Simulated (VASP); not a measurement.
These are PBE GGA, VASP's PBE PAW potentials (set 64) (plane waves; VASP) values and carry that method's errors.

The input files of a VASP run:

**KPOINTS**
```
Regular mesh
0
gamma
  9 7 1
```

### POSCAR
```
TiN(110) slab
1
    3.0045972811     0.0000000000     0.0000000000
    0.0000000000     4.2491418732     0.0000000000
    0.0000000000     0.0000000000    30.0553269356
Ti N
10 10
Direct
  0.0000000000   0.0000000000   0.2803622652
  0.5000000000   0.5000000000   0.3214833693
  0.0000000000   0.0000000000   0.3740190732
  0.5000000000   0.5000000000   0.4254318174
  0.0000000000   0.0000000000   0.4757103083
  0.5000000000   0.5000000000   0.5242896917
  0.0000000000   0.0000000000   0.5745681826
  0.5000000000   0.5000000000   0.6259809268
  0.0000000000   0.0000000000   0.6785166307
  0.5000000000   0.5000000000   0.7196377348
  0.5000000000   0.0000000000   0.3239923486
  0.0000000000   0.5000000000   0.2755509783
  0.5000000000   0.0000000000   0.4246111666
  0.0000000000   0.5000000000   0.3750719663
  0.5000000000   0.0000000000   0.5252636326
  0.0000000000   0.5000000000   0.4747363674
  0.5000000000   0.0000000000   0.6249280337
  0.0000000000   0.5000000000   0.5753888334
  0.5000000000   0.0000000000   0.7244490217
  0.0000000000   0.5000000000   0.6760076514
```

INCAR:
```
! general
SYSTEM =TiN(110) slab
PREC   =Normal
ENCUT  =450   ! plane-wave cut-off (eV)
LREAL  =Auto   ! projection in real space or not
LASPH  =.TRUE.   ! aspherical one-centre terms

! electronic loop
EDIFF  =1E-6
NELM   =100
NELMIN =4
ALGO   =Normal   ! blocked Davidson
LMAXMIX=4   ! l cut-off of mixed one-centre charges

! smearing
ISMEAR =1   ! Methfessel-Paxton
SIGMA  =0.1   ! width (eV)

! functional
GGA    =PE   ! PBE

! output
LWAVE  =.FALSE.
LCHARG =.FALSE.
LORBIT =11
LVHAR  =.TRUE.

! other
LDIPOL =.TRUE.
IDIPOL =3
DIPOL  =0.5 0.5 0.5
```

POTCAR, in this order: Ti_sv N (PBE.64 set). Program: vasp_std. Read from the step before: WAVECAR.

Output of the run:

File OSZICAR:
```
       N       E                     dE             d eps       ncg     rms          rms(c)
DAV:   1    -0.192210957993E+03   -0.19221E+03   -0.39026E-04  5872   0.143E-01    0.526E-02
DAV:   2    -0.192211480120E+03   -0.52213E-03   -0.29063E-03  5872   0.418E-01    0.155E-01
DAV:   3    -0.192210983936E+03    0.49618E-03   -0.26132E-03  6024   0.356E-01    0.681E-02
DAV:   4    -0.192210898116E+03    0.85820E-04   -0.35448E-04  5720   0.114E-01    0.972E-03
DAV:   5    -0.192210898298E+03   -0.18206E-06   -0.27547E-05  5562   0.334E-02    0.441E-03
DAV:   6    -0.192210898351E+03   -0.52649E-07   -0.48973E-06  4408   0.140E-02
   1 F= -.19221090E+03 E0= -.19221073E+03  d E =-.490800E-03
```

File OUTCAR:
```
------------------------ aborting loop because EDIFF is reached ----------------------------------------
  FORCE on cell =-STRESS in cart. coord.  units (eV):
  Direction    XX          YY          ZZ          XY          YZ          ZX
  --------------------------------------------------------------------------------------
  Total        3.2699393    -12.1408442     -2.7404307      0.0000000      0.0000000      0.0000000
  in kB       13.6534157    -50.6932937    -11.4424873      0.0000000      0.0000000      0.0000000
  external PRESSURE =     -16.1607885 kB  Pullay stress =       0.0000000 kB
  volume of cell :      383.72
      direct lattice vectors                 reciprocal lattice vectors
     3.004597281  0.000000000  0.000000000     0.332823306  0.000000000  0.000000000
     0.000000000  4.249141873  0.000000000     0.000000000  0.235341636  0.000000000
     0.000000000  0.000000000 30.055326936     0.000000000  0.000000000  0.033271972
 POSITION                                       TOTAL-FORCE (eV/Angst)
 -----------------------------------------------------------------------------------
      0.00000      0.00000      8.42638         0.000000      0.000000      0.008726
      1.50230      2.12457      9.66229         0.000000      0.000000      0.027281
      0.00000      0.00000     11.24127         0.000000      0.000000      0.042349
      1.50230      2.12457     12.78649         0.000000      0.000000     -0.025994
      0.00000      0.00000     14.29763         0.000000      0.000000     -0.000640
      1.50230      2.12457     15.75770         0.000000      0.000000      0.000640
      0.00000      0.00000     17.26883         0.000000      0.000000      0.025994
      1.50230      2.12457     18.81406         0.000000      0.000000     -0.042349
      0.00000      0.00000     20.39304         0.000000      0.000000     -0.027281
      1.50230      2.12457     21.62895         0.000000      0.000000     -0.008726
      1.50230      0.00000      9.73770         0.000000      0.000000      0.034460
      0.00000      2.12457      8.28177         0.000000      0.000000      0.002027
      1.50230      0.00000     12.76183         0.000000      0.000000      0.020303
      0.00000      2.12457     11.27291         0.000000      0.000000     -0.011376
      1.50230      0.00000     15.78697         0.000000      0.000000     -0.010736
      0.00000      2.12457     14.26836         0.000000      0.000000      0.010736
      1.50230      0.00000     18.78242         0.000000      0.000000      0.011376
      0.00000      2.12457     17.29350         0.000000      0.000000     -0.020303
      1.50230      0.00000     21.77355         0.000000      0.000000     -0.002027
      0.00000      2.12457     20.31763         0.000000      0.000000     -0.034460
 -----------------------------------------------------------------------------------
    total drift:                                0.000000      0.000000      0.000000
  FREE ENERGIE OF THE ION-ELECTRON SYSTEM (eV)
  ---------------------------------------------------
  free  energy   TOTEN  =      -192.2108983510 eV

  energy  without entropy=     -192.2104075513  energy(sigma->0) =     -192.21073475

 total charge

# of ion       s       p       d       tot
------------------------------------------
    1        2.184   6.176   2.044  10.404
    2        2.192   6.237   1.956  10.385
    3        2.179   6.220   1.968  10.368
    4        2.183   6.227   1.948  10.359
    5        2.180   6.222   1.970  10.371
    6        2.180   6.222   1.970  10.371
    7        2.183   6.227   1.948  10.359
    8        2.179   6.220   1.968  10.368
    9        2.192   6.237   1.956  10.385
   10        2.184   6.176   2.044  10.404
   11        1.260   2.503   0.000   3.763
   12        1.270   2.387   0.000   3.657
   13        1.250   2.484   0.000   3.734
   14        1.251   2.472   0.000   3.723
   15        1.253   2.491   0.000   3.744
   16        1.253   2.491   0.000   3.744
   17        1.251   2.472   0.000   3.723
   18        1.250   2.484   0.000   3.734
   19        1.270   2.387   0.000   3.657
   20        1.260   2.503   0.000   3.763
--------------------------------------------------
tot         34.402  86.840  19.773 141.015
```
(Selected blocks of OUTCAR.)

The run did not end as a converged relaxation.  At this cut-off the stress carries a Pulay error, which pulls relaxed volumes low.

The cell is a thin slab with vacuum, built from TiN (rock salt): (110) face.
